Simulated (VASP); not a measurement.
Given:

```xyz
4
Lattice="1.8231 -3.1578 0.0000 1.8231 3.1578 0.0000 0.0000 0.0000 5.4966" Properties=species:S:1:pos:R:3 pbc="T T T"
Mn     0.0000     0.0000     2.7483
Mn     0.0000     0.0000     0.0000
As     1.8231     1.0526     1.3741
As     1.8231    -1.0526     4.1224
```
Starting moments (μB, in the order of the record's atoms Mn Mn As As): 2.9 2.9 -0.1 -0.1.

Level of theory: PBE GGA, VASP's PBE PAW potentials (set 64) (plane waves; VASP). Run with 480 eV cut-off, 10×10×6 Γ-centred mesh, first-order Methfessel-Paxton smearing of 0.10 eV, potentials Mn_pv As.

Each row applies one change to this cell, which was relaxed at other settings and keeps the small stress of the first row; at a fixed cut-off the stress holds a Pulay part, so it need not integrate to ΔE exactly. Stress is in GPa, positive when the cell is compressed.

| change | ΔE (meV/atom) | σxx | σyy | σzz | largest shear component, with its sign (GPa) | largest force (eV/Å) | moment (μB) |
|---|---|---|---|---|---|---|---|
| none | 0.0 | 0.11 | 0.11 | 0.07 | 0.00 | 0.000 | 5.58 |
| biaxial strain of -1.5 % in the xz plane with the ions relaxed | 5.4 | 3.23 | 2.06 | 3.43 | 0.00 | 0.004 | 5.36 |
| uniaxial strain of -0.5 % along z | 0.3 | 0.41 | 0.41 | 0.83 | 0.00 | 0.000 | 5.54 |
| biaxial strain of -2.0 % in the xy plane | 8.5 | 4.15 | 4.15 | 3.29 | 0.00 | 0.000 | 5.29 |
| uniaxial strain of +3.0 % along y | 4.3 | 0.06 | -2.90 | -0.68 | 0.00 | 0.150 | 5.92 |
| isotropic strain of -1.0 % | 4.7 | 2.81 | 2.81 | 3.08 | 0.00 | 0.000 | 5.37 |
| biaxial strain of +3.0 % in the xy plane | 8.9 | -3.07 | -3.07 | -1.64 | 0.00 | 0.000 | 6.21 |
| atom 2 (Mn) moved by 0.200 Å along z | 42.5 | 1.55 | 1.55 | 2.13 | 0.00 | 1.775 | 5.58 |

Failed runs are left out, and for metals the shear rows, which the mesh's noise covers.

The compound is MnAs in the NiAs type structure. The spin order is the one that the start imposed; others were not tried in this run.
